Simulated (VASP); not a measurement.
These are PBE GGA, VASP's PBE PAW potentials (set 64) (plane waves; VASP) values and carry that method's errors.

VASP input:

File POSCAR:
```
VC32Si31
1
    8.7583314356     0.0000000000     0.0000000000
    0.0000000000     8.7583314356    -0.0000000000
   -0.0000000000    -0.0000000000     8.7583314356
Si C V
31 32 1
Direct
  0.5000000000   0.0000000000   0.0000000000
  0.7500000000   0.2500000000   0.0000000000
  0.7500000000   0.0000000000   0.2500000000
  0.0000000000   0.0000000000   0.0000000000
  0.2500000000   0.2500000000   0.0000000000
  0.5000000000   0.5000000000   0.0000000000
  0.7500000000   0.7500000000   0.0000000000
  0.2500000000   0.0000000000   0.2500000000
  0.5023210000   0.2556390000   0.2515680000
  0.7443200000   0.4950950000   0.2507830000
  0.5000000000   0.0000000000   0.5000000000
  0.7451240000   0.2475020000   0.4952490000
  0.7500000000   0.0000000000   0.7500000000
  0.0000000000   0.5000000000   0.0000000000
  0.2500000000   0.7500000000   0.0000000000
  0.0000000000   0.2500000000   0.2500000000
  0.2495340000   0.5005020000   0.2508780000
  0.5017060000   0.7554790000   0.2524830000
  0.0000000000   0.0000000000   0.5000000000
  0.2445250000   0.2455440000   0.4970800000
  0.7537180000   0.7494700000   0.5012080000
  0.2500000000   0.0000000000   0.7500000000
  0.5046120000   0.2502240000   0.7550110000
  0.7477730000   0.4970010000   0.7488680000
  0.0000000000   0.7500000000   0.2500000000
  0.0000000000   0.5000000000   0.5000000000
  0.2467700000   0.7485650000   0.4992440000
  0.0000000000   0.2500000000   0.7500000000
  0.2448210000   0.4976280000   0.7448060000
  0.5043120000   0.7546730000   0.7494530000
  0.0000000000   0.7500000000   0.7500000000
  0.6250000000   0.1250000000   0.1250000000
  0.8750000000   0.3750000000   0.1250000000
  0.8750000000   0.1250000000   0.3750000000
  0.1250000000   0.1250000000   0.1250000000
  0.3750000000   0.3750000000   0.1250000000
  0.6250000000   0.6250000000   0.1250000000
  0.8750000000   0.8750000000   0.1250000000
  0.3750000000   0.1250000000   0.3750000000
  0.6194760000   0.3708670000   0.3766670000
  0.8750000000   0.6250000000   0.3750000000
  0.6250000000   0.1250000000   0.6250000000
  0.8750000000   0.3750000000   0.6250000000
  0.8750000000   0.1250000000   0.8750000000
  0.1250000000   0.6250000000   0.1250000000
  0.3750000000   0.8750000000   0.1250000000
  0.1250000000   0.3750000000   0.3750000000
  0.3696710000   0.6215410000   0.3722810000
  0.6250000000   0.8750000000   0.3750000000
  0.1250000000   0.1250000000   0.6250000000
  0.3790660000   0.3693880000   0.6206950000
  0.6282760000   0.6215820000   0.6243370000
  0.8750000000   0.8750000000   0.6250000000
  0.3750000000   0.1250000000   0.8750000000
  0.6250000000   0.3750000000   0.8750000000
  0.8750000000   0.6250000000   0.8750000000
  0.1250000000   0.8750000000   0.3750000000
  0.1250000000   0.6250000000   0.6250000000
  0.3750000000   0.8750000000   0.6250000000
  0.1250000000   0.3750000000   0.8750000000
  0.3750000000   0.6250000000   0.8750000000
  0.6250000000   0.8750000000   0.8750000000
  0.1250000000   0.8750000000   0.8750000000
  0.4976020000   0.5004570000   0.4955750000
```

**INCAR**
```
SYSTEM=VC32Si31
PREC=Normal; ENCUT=400; LREAL=Auto
LASPH=.TRUE.; ISYM=0; NELECT=267.0
EDIFF=1E-5; NELM=100; NELMIN=4
ALGO=Fast; LMAXMIX=4
ISMEAR=0; SIGMA=0.05
GGA=PE
MAGMOM=63*0.0 3.0
ISPIN=2
IBRION=2; NSW=60; ISIF=2
EDIFFG=-0.03
LWAVE=.FALSE.; LCHARG=.FALSE.; LORBIT=10
```

File KPOINTS:
```
Automatic mesh
0
Gamma
1 1 1
0 0 0
```

POTCAR, in this order: Si C V_sv (PBE.64 set). Program: vasp_gam.

Output

**OSZICAR**
```
...
RMM:  27    -0.461649388925E+03   -0.22158E-05   -0.42924E-06   389   0.458E-03
   5 F= -.46164939E+03 E0= -.46164283E+03  d E =-.602685E-01  mag=     3.0002
       N       E                     dE             d eps       ncg     rms          rms(c)
DAV:   1    -0.461649470804E+03   -0.84095E-04   -0.12540E-02   768   0.303E-01    0.553E-02
RMM:   2    -0.461650100131E+03   -0.62933E-03   -0.64776E-04   674   0.633E-02    0.515E-01
RMM:   3    -0.461649364270E+03    0.73586E-03   -0.22379E-04   644   0.488E-02    0.133E-01
RMM:   4    -0.461649439085E+03   -0.74815E-04   -0.61763E-05   505   0.177E-02    0.362E-02
RMM:   5    -0.461649471959E+03   -0.32874E-04   -0.21796E-05   447   0.143E-02    0.443E-02
RMM:   6    -0.461649472700E+03   -0.74168E-06   -0.37996E-06   363   0.421E-03
   6 F= -.46164947E+03 E0= -.46164310E+03  d E =-.603523E-01  mag=     3.0000
       N       E                     dE             d eps       ncg     rms          rms(c)
DAV:   1    -0.461660825363E+03   -0.11353E-01   -0.35772E+00   704   0.589E+00    0.628E-01
RMM:   2    -0.461747506374E+03   -0.86681E-01   -0.14414E-01   673   0.988E-01    0.758E+00
RMM:   3    -0.461635356478E+03    0.11215E+00   -0.37594E-02   683   0.658E-01    0.180E+00
RMM:   4    -0.461660742145E+03   -0.25386E-01   -0.81405E-03   676   0.251E-01    0.110E+00
RMM:   5    -0.461667501261E+03   -0.67591E-02   -0.26271E-03   743   0.158E-01    0.117E+00
RMM:   6    -0.461665703631E+03    0.17976E-02   -0.27912E-03   695   0.116E-01    0.962E-01
RMM:   7    -0.461664248910E+03    0.14547E-02   -0.10122E-02   803   0.203E-01    0.120E+00
RMM:   8    -0.461667136075E+03   -0.28872E-02   -0.25910E-03   689   0.136E-01    0.102E+00
RMM:   9    -0.461665363310E+03    0.17728E-02   -0.17726E-02   910   0.281E-01    0.489E-01
RMM:  10    -0.461666501969E+03   -0.11387E-02   -0.30325E-03   763   0.119E-01    0.289E-01
RMM:  11    -0.461666725728E+03   -0.22376E-03   -0.42526E-04   726   0.487E-02    0.288E-01
RMM:  12    -0.461666908851E+03   -0.18312E-03   -0.10196E-04   609   0.270E-02    0.294E-01
RMM:  13    -0.461666795217E+03    0.11363E-03   -0.62036E-05   508   0.172E-02    0.317E-01
RMM:  14    -0.461667024768E+03   -0.22955E-03   -0.30376E-03   989   0.116E-01    0.184E-01
RMM:  15    -0.461667110851E+03   -0.86083E-04   -0.36809E-04   841   0.343E-02    0.119E-01
RMM:  16    -0.461667186241E+03   -0.75390E-04   -0.12741E-04   671   0.285E-02    0.707E-02
RMM:  17    -0.461667184443E+03    0.17976E-05   -0.22506E-05   442   0.101E-02
   7 F= -.46166718E+03 E0= -.46166180E+03  d E =-.177117E-01  mag=     3.0000
       N       E                     dE             d eps       ncg     rms          rms(c)
DAV:   1    -0.461667207429E+03   -0.21189E-04   -0.44877E-03   800   0.208E-01    0.238E-02
RMM:   2    -0.461667261256E+03   -0.53826E-04   -0.17361E-04   673   0.353E-02    0.141E-01
RMM:   3    -0.461667219531E+03    0.41725E-04   -0.31755E-05   446   0.174E-02    0.605E-02
RMM:   4    -0.461667225315E+03   -0.57846E-05   -0.74920E-06   392   0.680E-03
   8 F= -.46166723E+03 E0= -.46166190E+03  d E =-.177526E-01  mag=     3.0000
       N       E                     dE             d eps       ncg     rms          rms(c)
DAV:   1    -0.461668782156E+03   -0.15626E-02   -0.95629E-01   720   0.338E+00    0.295E-01
RMM:   2    -0.461672756127E+03   -0.39740E-02   -0.42936E-02   672   0.494E-01    0.338E-01
RMM:   3    -0.461673938014E+03   -0.11819E-02   -0.55854E-03   677   0.170E-01    0.759E-01
RMM:   4    -0.461672816811E+03    0.11212E-02   -0.12504E-03   706   0.985E-02    0.398E-01
RMM:   5    -0.461672801736E+03    0.15076E-04   -0.52809E-04   687   0.487E-02    0.378E-01
RMM:   6    -0.461672422481E+03    0.37925E-03   -0.14449E-03   749   0.756E-02    0.155E-01
RMM:   7    -0.461672674370E+03   -0.25189E-03   -0.27073E-04   677   0.437E-02    0.143E-01
RMM:   8    -0.461672663178E+03    0.11192E-04   -0.20214E-04   664   0.316E-02    0.482E-02
RMM:   9    -0.461672665880E+03   -0.27027E-05   -0.70159E-05   535   0.161E-02
   9 F= -.46167267E+03 E0= -.46166884E+03  d E =-.544057E-02  mag=     3.0000
       N       E                     dE             d eps       ncg     rms          rms(c)
DAV:   1    -0.461672630638E+03    0.32540E-04   -0.69082E-02   816   0.909E-01    0.946E-02
RMM:   2    -0.461673070850E+03   -0.44021E-03   -0.32908E-03   672   0.136E-01    0.261E-01
RMM:   3    -0.461672946545E+03    0.12431E-03   -0.52314E-04   677   0.559E-02    0.162E-01
RMM:   4    -0.461672919049E+03    0.27496E-04   -0.11131E-04   642   0.296E-02    0.879E-02
RMM:   5    -0.461672896989E+03    0.22059E-04   -0.59266E-05   543   0.159E-02    0.514E-02
RMM:   6    -0.461672901372E+03   -0.43827E-05   -0.25494E-05   447   0.107E-02
  10 F= -.46167290E+03 E0= -.46166954E+03  d E =-.567606E-02  mag=     3.0000
       N       E                     dE             d eps       ncg     rms          rms(c)
DAV:   1    -0.461674155201E+03   -0.12582E-02   -0.52487E-01   720   0.241E+00    0.247E-01
RMM:   2    -0.461677019824E+03   -0.28646E-02   -0.20504E-02   672   0.354E-01    0.688E-01
RMM:   3    -0.461675910357E+03    0.11095E-02   -0.34821E-03   685   0.150E-01    0.340E-01
RMM:   4    -0.461675817809E+03    0.92548E-04   -0.71081E-04   688   0.718E-02    0.189E-01
RMM:   5    -0.461675669199E+03    0.14861E-03   -0.46035E-04   686   0.447E-02    0.496E-02
RMM:   6    -0.461675746237E+03   -0.77038E-04   -0.10569E-04   644   0.249E-02    0.963E-02
RMM:   7    -0.461675747087E+03   -0.84996E-06   -0.25907E-05   444   0.139E-02
  11 F= -.46167575E+03 E0= -.46167329E+03  d E =-.284571E-02  mag=     3.0000
       N       E                     dE             d eps       ncg     rms          rms(c)
DAV:   1    -0.461675762819E+03   -0.16582E-04   -0.40590E-02   792   0.667E-01    0.698E-02
RMM:   2    -0.461675984661E+03   -0.22184E-03   -0.15613E-03   672   0.988E-02    0.198E-01
RMM:   3    -0.461675895231E+03    0.89429E-04   -0.27512E-04   687   0.422E-02    0.924E-02
RMM:   4    -0.461675889878E+03    0.53534E-05   -0.55948E-05   526   0.204E-02
  12 F= -.46167589E+03 E0= -.46167353E+03  d E =-.298851E-02  mag=     3.0000
       N       E                     dE             d eps       ncg     rms          rms(c)
DAV:   1    -0.461676577078E+03   -0.68185E-03   -0.16758E-01   696   0.124E+00    0.107E-01
RMM:   2    -0.461676810371E+03   -0.23329E-03   -0.41110E-03   672   0.173E-01    0.867E-02
RMM:   3    -0.461676955561E+03   -0.14519E-03   -0.74045E-04   695   0.656E-02    0.233E-01
RMM:   4    -0.461676777177E+03    0.17838E-03   -0.23474E-04   681   0.398E-02    0.415E-02
RMM:   5    -0.461676797069E+03   -0.19892E-04   -0.83836E-05   639   0.209E-02    0.175E-02
RMM:   6    -0.461676799802E+03   -0.27330E-05   -0.17570E-05   424   0.984E-03
  13 F= -.46167680E+03 E0= -.46167437E+03  d E =-.909924E-03  mag=     3.0000
       N       E                     dE             d eps       ncg     rms          rms(c)
DAV:   1    -0.461676802173E+03   -0.51039E-05   -0.64625E-04   792   0.771E-02    0.136E-02
RMM:   2    -0.461676804911E+03   -0.27386E-05   -0.22320E-05   411   0.121E-02    0.291E-02
RMM:   3    -0.461676803361E+03    0.15503E-05   -0.53849E-06   389   0.609E-03    0.169E-02
RMM:   4    -0.461676802949E+03    0.41194E-06   -0.19305E-06   342   0.385E-03
  14 F= -.46167680E+03 E0= -.46167436E+03  d E =-.913071E-03  mag=     3.0000
       N       E                     dE             d eps       ncg     rms          rms(c)
DAV:   1    -0.461676940817E+03   -0.13746E-03   -0.66316E-02   728   0.879E-01    0.719E-02
RMM:   2    -0.461677194160E+03   -0.25334E-03   -0.26592E-03   672   0.128E-01    0.146E-01
RMM:   3    -0.461677177136E+03    0.17024E-04   -0.36311E-04   684   0.454E-02    0.749E-02
RMM:   4    -0.461677162409E+03    0.14727E-04   -0.74327E-05   605   0.225E-02    0.332E-02
RMM:   5    -0.461677160744E+03    0.16648E-05   -0.36209E-05   492   0.129E-02
  15 F= -.46167716E+03 E0= -.46167479E+03  d E =-.357795E-03  mag=     3.0000
```

### OUTCAR
```
------------------------ aborting loop because EDIFF is reached ----------------------------------------
  FORCE on cell =-STRESS in cart. coord.  units (eV):
  Direction    XX          YY          ZZ          XY          YZ          ZX
  --------------------------------------------------------------------------------------
  Total       19.8492315     19.8608133     19.0627271     -0.1032413      0.8150304     -0.8456577
  in kB       47.3358470     47.3634669     45.4602150     -0.2462068      1.9436598     -2.0166990
  external PRESSURE =      46.7198430 kB  Pullay stress =       0.0000000 kB
  volume of cell :      671.84
      direct lattice vectors                 reciprocal lattice vectors
     8.758331436  0.000000000  0.000000000     0.114176999  0.000000000  0.000000000
     0.000000000  8.758331436  0.000000000     0.000000000  0.114176999  0.000000000
     0.000000000  0.000000000  8.758331436     0.000000000  0.000000000  0.114176999
  FREE ENERGIE OF THE ION-ELECTRON SYSTEM (eV)
  ---------------------------------------------------
  free  energy   TOTEN  =      -461.6771607443 eV

  energy  without entropy=     -461.6724131994  energy(sigma->0) =     -461.67478697

 total charge

# of ion       s       p       d       tot
------------------------------------------
    1        0.700   0.978   0.000   1.678
    2        0.698   0.970   0.000   1.668
    3        0.698   0.969   0.000   1.667
    4        0.697   0.971   0.000   1.668
    5        0.698   0.970   0.000   1.668
    6        0.697   0.968   0.000   1.665
    7        0.698   0.970   0.000   1.667
    8        0.698   0.970   0.000   1.668
    9        0.697   0.965   0.000   1.662
   10        0.697   0.965   0.000   1.662
   11        0.697   0.968   0.000   1.665
   12        0.697   0.963   0.000   1.659
   13        0.698   0.971   0.000   1.669
   14        0.700   0.978   0.000   1.678
   15        0.698   0.969   0.000   1.667
   16        0.698   0.970   0.000   1.667
   17        0.699   0.968   0.000   1.667
   18        0.699   0.968   0.000   1.667
   19        0.699   0.975   0.000   1.674
   20        0.697   0.964   0.000   1.661
   21        0.697   0.964   0.000   1.661
   22        0.698   0.969   0.000   1.667
   23        0.699   0.967   0.000   1.666
   24        0.699   0.967   0.000   1.666
   25        0.698   0.970   0.000   1.668
   26        0.697   0.968   0.000   1.665
   27        0.698   0.964   0.000   1.662
   28        0.698   0.971   0.000   1.669
   29        0.697   0.966   0.000   1.663
   30        0.697   0.966   0.000   1.663
   31        0.698   0.969   0.000   1.667
   32        0.841   1.714   0.000   2.554
   33        0.841   1.713   0.000   2.554
   34        0.841   1.709   0.000   2.550
   35        0.837   1.719   0.000   2.556
   36        0.837   1.718   0.000   2.555
   37        0.837   1.718   0.000   2.555
   38        0.837   1.719   0.000   2.556
   39        0.838   1.715   0.000   2.554
   40        0.854   1.681   0.000   2.534
   41        0.838   1.715   0.000   2.554
   42        0.837   1.718   0.000   2.556
   43        0.837   1.718   0.000   2.556
   44        0.838   1.716   0.000   2.554
   45        0.839   1.715   0.000   2.554
   46        0.839   1.715   0.000   2.554
   47        0.838   1.713   0.000   2.550
   48        0.860   1.692   0.000   2.552
   49        0.838   1.713   0.000   2.550
   50        0.839   1.713   0.000   2.552
   51        0.857   1.687   0.000   2.544
   52        0.857   1.687   0.000   2.544
   53        0.839   1.713   0.000   2.552
   54        0.841   1.711   0.000   2.552
   55        0.838   1.714   0.000   2.552
   56        0.841   1.712   0.000   2.552
   57        0.840   1.708   0.000   2.549
   58        0.837   1.717   0.000   2.554
   59        0.837   1.717   0.000   2.554
   60        0.841   1.709   0.000   2.550
   61        0.838   1.715   0.000   2.553
   62        0.841   1.709   0.000   2.550
   63        0.838   1.715   0.000   2.553
   64        2.364   6.276   3.160  11.800
--------------------------------------------------
tot         50.907  91.060   3.160 145.127

 magnetization (x)

# of ion       s       p       d       tot
------------------------------------------
    1        0.001   0.012   0.000   0.012
    2        0.000   0.009   0.000   0.009
    3        0.000   0.008   0.000   0.008
    4        0.000   0.009   0.000   0.009
    5        0.000   0.008   0.000   0.009
    6       -0.000   0.007   0.000   0.007
    7        0.000   0.008   0.000   0.009
    8        0.000   0.009   0.000   0.009
    9        0.001   0.008   0.000   0.010
   10        0.001   0.008   0.000   0.010
   11        0.000   0.006   0.000   0.006
   12       -0.000   0.004   0.000   0.004
   13        0.000   0.010   0.000   0.010
   14        0.001   0.012   0.000   0.012
   15        0.000   0.007   0.000   0.008
   16        0.000   0.008   0.000   0.008
   17        0.001   0.006   0.000   0.007
...
```
(Selected blocks of OUTCAR.)

File CONTCAR:
```
VC32Si31
   1.00000000000000
     8.7583314356000006    0.0000000000000000    0.0000000000000000
     0.0000000000000000    8.7583314356000006    0.0000000000000000
     0.0000000000000000    0.0000000000000000    8.7583314356000006
  Si              C               V
    31    32     1
Direct
     0.4999415695330460    0.9998202515652250    0.0000278688385769
     0.7501496608687706    0.2492705807009437    0.0004550620693617
     0.7499174836629697    0.0000050089772414    0.2494634840292170
     0.9998319164835818    0.9995370457296560    0.0000766776033866
     0.2495992298248763    0.2492270803768614    0.9997962819836466
     0.5000829296602086    0.4993168780099189    0.9999515113255529
     0.7501805018075819    0.7498503919283949    0.9997735276705380
     0.2495280681273924    0.9998752452986460    0.2491215378205611
     0.4995431502494109    0.2490717259632881    0.2494255001440328
     0.7504052431807220    0.4999414727241129    0.2493851280781670
     0.5000627014935316    0.9999905466000957    0.5000430181321488
     0.7497538903225784    0.2497269534972277    0.5002596536608098
     0.7502170022182925    0.9996827610535139    0.7498543525740693
     0.9997067487435272    0.4994977254287658    0.0000237759866126
     0.2495087392880851    0.7499268670873607    0.0002322013209127
     0.9994642815514804    0.2494927603826189    0.2494268413531191
     0.2483880312030207    0.4976432804615989    0.2473069313723175
     0.5018121310663350    0.7510928250436202    0.2472460826506736
     0.9997291842069150    0.9997812954833984    0.5001568237050797
     0.2496993459001510    0.2484746986819240    0.4990820562145607
     0.7510621245365379    0.7498156669607035    0.4991067688599590
     0.2497769030520267    0.9998139739006440    0.7496522843044540
     0.5010447202909527    0.2482299191353165    0.7504321649908806
     0.7512470677974356    0.4984272541004294    0.7505019256444909
     0.9995819917084633    0.7498940675235573    0.2490866110549778
     0.9994150016706506    0.4993984424799306    0.5000619077924976
     0.2483786065343557    0.7510498217089725    0.5018252417125861
     0.9997772849968477    0.2491922307520843    0.7498314242957260
     0.2490504730892645    0.5009087875130939    0.7510005226861067
     0.4985365285072008    0.7504243562117862    0.7510208706210220
     0.9996613994002009    0.7496665944796281    0.7496669210281436
     0.6248980248149936    0.1241015605346197    0.1243054020158248
     0.8753583741552095    0.3745239537199212    0.1242891295082390
     0.8752548617319282    0.1241977381364923    0.3746519252699133
     0.1246054204974401    0.1246246329749322    0.1246953823382376
     0.3746905983599967    0.3740420865988657    0.1240556414199902
     0.6253582863303443    0.6247156166804645    0.1240071905294908
     0.8747183577938726    0.8747895368112457    0.1247235613840881
     0.3745173285513993    0.1244201351024845    0.3744463364872059
     0.6280441626563318    0.3714612153242736    0.3715841840250078
     0.8750401360518506    0.6249149399277492    0.3744338098846722
     0.6253098831439163    0.1243312181586347    0.6249494899477737
     0.8750873043907097    0.3741720647406205    0.6249986900288236
     0.8750038333040997    0.1243799892755874    0.8749894566361212
     0.1240466045505576    0.6247935459254262    0.1242934819730057
     0.3746023732492640    0.8754505830816811    0.1242750986214534
     0.1243663415904880    0.3744762078290797    0.3748265095540267
     0.3696220492329021    0.6298764678262352    0.3671670097215229
     0.6249298178658547    0.8750243131302249    0.3748379292954089
     0.1243848426928459    0.1243094169926544    0.6249569670264765
     0.3719049642454817    0.3693536895996465    0.6300576168864599
     0.6301936962601523    0.6275854734936922    0.6300665172017782
     0.8751834632517950    0.8751194077413224    0.6250137932930978
     0.3746014070285200    0.1238394941397292    0.8754042836828055
     0.6251946808654635    0.3742229652914689    0.8753930363946285
     0.8756701529949429    0.6248498955189852    0.8754445161392496
     0.1244239522503731    0.8749718762907758    0.3745365283970614
     0.1242407169456620    0.6246734749778226    0.6248761862372508
     0.3747379814778649    0.8752097687261479    0.6248742037355863
     0.1241613899854659    0.3745603917647831    0.8750857920660711
     0.3744086546928743    0.6250296347673575    0.8756836666851568
     0.6248033643697815    0.8753358414379264    0.8750969504874133
     0.1247428224358453    0.8746499721853154    0.8746666035321345
     0.4944672412553586    0.5051033815332650    0.5002041500698248
```

At this cut-off the stress carries a Pulay error, which pulls relaxed volumes low. The cell is charged, with a uniform compensating background. The supercell is sampled at Γ alone, which is coarse: total energies, pressure and levels can be off, energies of defects by several tenths of an eV.

The cell is a supercell with a defect, built from SiC (zinc blende): V_Si (vanadium on a silicon site, not a vacancy), charge -2. Only about 0.5 of the 3 μB sits on vanadium, and most of the rest lies outside the atomic spheres. The added electrons are thus largely spread over conduction-band-like states of the host, so this isn't a localised doubly negative state of the defect. No other total moment was tried here.
